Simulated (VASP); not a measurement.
```
Zn
1.0
    1.33000    -2.30363     0.00000
    1.33000     2.30363     0.00000
    0.00000     0.00000     4.95000
Zn
2
Direct
  0.33333   0.66667   0.25000
  0.66667   0.33333   0.75000
```

The base run (VASP): PBE GGA, plane waves, VASP's PBE PAW potentials (set 64). Settings: 400 eV cut-off, 14×14×7 Γ-centred mesh, first-order Methfessel-Paxton smearing of 0.10 eV, potentials Zn.

The k-mesh is varied; ΔE counts from the most expensive setting. That one also has KGAMMA = .FALSE., which moves an even mesh off Γ and suits hexagonal cells badly, so it is no converged reference: differences of a few meV/atom mix the effects of spacing and shift. The base run took about 10 core-seconds. The timings are rough (shared machines, no repeats); factors under 2 mean little.

Pressures at a finite cut-off, here 400 eV, hold a Pulay part, which wasn't tested here.

| setting | cost over the base run | electronic steps | ΔE (meV/atom) | pressure (GPa) |
|---|---|---|---|---|
| KGAMMA = .TRUE., KSPACING = 0.5, KPOINTS file removed | about 1/4 | 11 | 9.0 | -0.27 |
| KGAMMA = .TRUE., KSPACING = 0.4, KPOINTS file removed | about 1/3 | 11 | -30.6 | -0.53 |
| KGAMMA = .TRUE., KSPACING = 0.25, KPOINTS file removed | within a factor of 2 | 11 | 7.4 | -0.13 |
| KGAMMA = .TRUE., KSPACING = 0.2, KPOINTS file removed | within a factor of 2 | 11 | 4.8 | -0.35 |
| base run | reference | 11 | 4.8 | -0.35 |
| KGAMMA = .FALSE., KSPACING = 0.16, KPOINTS file removed | about 3 times | 11 | 0.0 | -0.33 |

Left out are runs that failed, have no time on record or changed the cell.

The compound is Zn in the hcp structure. The cell was not relaxed at this level.
